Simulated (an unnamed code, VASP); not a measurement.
Two plane-wave programs on BiP

Contents of INCAR:

```
SYSTEM = BiP
PREC = Accurate
ENCUT = 520
EDIFF = 1E-7
ISMEAR = 1
SIGMA = 0.2
LREAL = .FALSE.
LASPH = .TRUE.
NELM = 100
ALGO = Fast
ISIF = 2
LWAVE = .FALSE.
LCHARG = .TRUE.
LDIPOL = .TRUE.
IDIPOL = 3
DIPOL = 0.5 0.5 0.346
GGA = PE
LELF = .TRUE.
LVHAR = .TRUE.
LVACPOTAV = .TRUE.
NBANDS = 17
```

KPOINTS

```
Automatic mesh
0
G
  6 6 1
  0 0 0
```

The input POSCAR:

```
BiP
1.0
    3.8522689352      0.0000000000      0.0000000000
   -1.9261344676      3.3361627601      0.0000000000
    0.0000000000      0.0000000000     26.5856606470
P Bi
1 1
Direct
    0.3333333333      0.6666666667      0.3184277723
    0.6666666667      0.3333333333      0.3734049629
```

Input for the unnamed code:

```yaml
crystal:
  lattice:
    - [3.8522689352, 0.0, 0.0]
    - [-1.9261344676, 3.3361627601, 0.0]
    - [0.0, 0.0, 26.585660647]
  atoms:
    - { symbol: P, position: [0.3333333333, 0.6666666667, 0.3184277723] }
    - { symbol: Bi, position: [0.6666666667, 0.3333333333, 0.3734049629] }
  periodic: [true, true, false]
kpoints:
  mp_grid: { grid: [6, 6, 1] }
hamiltonian:
  xc: pbe
scf:
  occupations: { method: cold, width: 0.2 }
  n_extra_bands: 4
output:
  forces: true
  stress: true
  eigenvalues: true
```

Alike in both runs: task single point; functional PBE; k mesh 6 × 6 × 1; no spin polarisation.

|  | VASP | unnamed code |
| --- | --- | --- |
| version | VASP 6.6.1 | unnamed code |
| potentials or method | VASP PAW PBE potentials, release 64 (P, Bi_d) | plane waves |
| plane-wave cutoff (eV) | 520 | 420 |
| occupations | methfessel-paxton of order 1, width 0.2 eV | cold, width 0.2 eV |
| valence electrons in the cell | 20 | 20 |

VASP gave:

| Item | Value |
| --- | --- |
| gap on the k mesh at the Fermi level (eV) | 1.51 |
| rms of the force components (eV/Å) | 0.143 |

Problem. Which values does the unnamed code return?

Solution. gap on the k mesh at the Fermi level (eV): 1.51; rms of the force components (eV/Å): 0.132.

Atom by atom the forces differ by 0.011 eV/Å (rms over components).

Caveats: spin-orbit coupling is left out, which as a rule narrows the gap of such compounds by several tenths of an eV. As with any semilocal functional, this PBE gap is likely too small.

Cost of the runs:

- unnamed code: 2.3 s of wall time on 4 threads (processor not recorded), started by `dft run input.yaml --threads 4 --pin off --max-ram 4608MiB --backend cpu --events-out ev --progress --plain --runs-dir out`.

Each time is that of a single run on a shared host, so it is rough. A run may also have computed things that aren't shown. The unnamed code was a development build.
